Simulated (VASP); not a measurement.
Calculation: PBE GGA, VASP's PBE PAW potentials (set 64) (plane waves; VASP).

VASP ran on this input.

### INCAR
```
ALGO = Normal
EDIFF = 1E-7
ENCUT = 520
GGA = PE
ISIF = 2
ISMEAR = 1
LASPH = T
LCHARG = F
LMAXMIX = 6
LREAL = F
LWAVE = F
NELM = 100
PREC = Accurate
SIGMA = 0.1
SYSTEM = Cu3Au
```

### KPOINTS
```
Automatic mesh
0
Gamma
8 8 8
0 0 0
```

File POSCAR:
```
Cu3Au
1
    3.7806845092     0.0000000000     0.0000000000
    0.0000000000     3.7806845092     0.0000000000
    0.0000000000     0.0000000000     3.7806845092
Cu Au
3 1
Direct
  0.0000000000   0.5000000000   0.5000000000
  0.5000000000   0.0000000000   0.5000000000
  0.5000000000   0.5000000000   0.0000000000
  0.0000000000   0.0000000000   0.0000000000
```

POTCAR, in this order: Cu Au (PBE.64 set). Program: vasp_std.

Output of the run:

**OSZICAR**
```
       N       E                     dE             d eps       ncg     rms          rms(c)
DAV:   1     0.350333099010E+03    0.35033E+03   -0.20815E+04  1884   0.272E+03
DAV:   2     0.163711187193E+02   -0.33396E+03   -0.32460E+03  1822   0.439E+02
DAV:   3    -0.161829340742E+02   -0.32554E+02   -0.30960E+02  2370   0.176E+02
DAV:   4    -0.171869757792E+02   -0.10040E+01   -0.99955E+00  2582   0.336E+01
DAV:   5    -0.171957438405E+02   -0.87681E-02   -0.87649E-02  2606   0.286E+00    0.151E+01
DAV:   6    -0.157691837904E+02    0.14266E+01   -0.27126E+01  2088   0.118E+02    0.749E+00
DAV:   7    -0.146091655105E+02    0.11600E+01   -0.70025E+00  2222   0.872E+01    0.470E+00
DAV:   8    -0.146082864507E+02    0.87906E-03   -0.47412E-01  2468   0.793E+00    0.320E+00
DAV:   9    -0.146163203472E+02   -0.80339E-02   -0.34153E-01  2786   0.142E+01    0.211E+00
DAV:  10    -0.145808653057E+02    0.35455E-01   -0.17198E-01  2948   0.114E+01    0.176E-01
DAV:  11    -0.145819566307E+02   -0.10913E-02   -0.16084E-02  2610   0.149E+00    0.237E-01
DAV:  12    -0.145817847823E+02    0.17185E-03   -0.35085E-04  2760   0.244E-01    0.968E-02
DAV:  13    -0.145817311040E+02    0.53678E-04   -0.23051E-04  2696   0.160E-01    0.215E-02
DAV:  14    -0.145817309618E+02    0.14219E-06   -0.18480E-05  2210   0.440E-02    0.118E-02
DAV:  15    -0.145817310070E+02   -0.45195E-07   -0.65959E-07  1898   0.115E-02
   1 F= -.14581731E+02 E0= -.14581508E+02  d E =-.669536E-03
```

**OUTCAR**
```
------------------------ aborting loop because EDIFF is reached ----------------------------------------
  FORCE on cell =-STRESS in cart. coord.  units (eV):
  Direction    XX          YY          ZZ          XY          YZ          ZX
  --------------------------------------------------------------------------------------
  Total        0.2049761      0.2049761      0.2049761      0.0000000      0.0000000     -0.0000000
  in kB        6.0771847      6.0771847      6.0771847      0.0000000      0.0000000     -0.0000000
  external PRESSURE =       6.0771847 kB  Pullay stress =       0.0000000 kB
  volume of cell :       54.04
      direct lattice vectors                 reciprocal lattice vectors
     3.780684509  0.000000000  0.000000000     0.264502367  0.000000000  0.000000000
     0.000000000  3.780684509  0.000000000     0.000000000  0.264502367  0.000000000
     0.000000000  0.000000000  3.780684509     0.000000000  0.000000000  0.264502367
  FREE ENERGIE OF THE ION-ELECTRON SYSTEM (eV)
  ---------------------------------------------------
  free  energy   TOTEN  =       -14.5817310070 eV

  energy  without entropy=      -14.5810614707  energy(sigma->0) =      -14.58150783
```
(Selected blocks of OUTCAR.)

The compound is Cu3Au in the L1_2 structure. It was relaxed first.
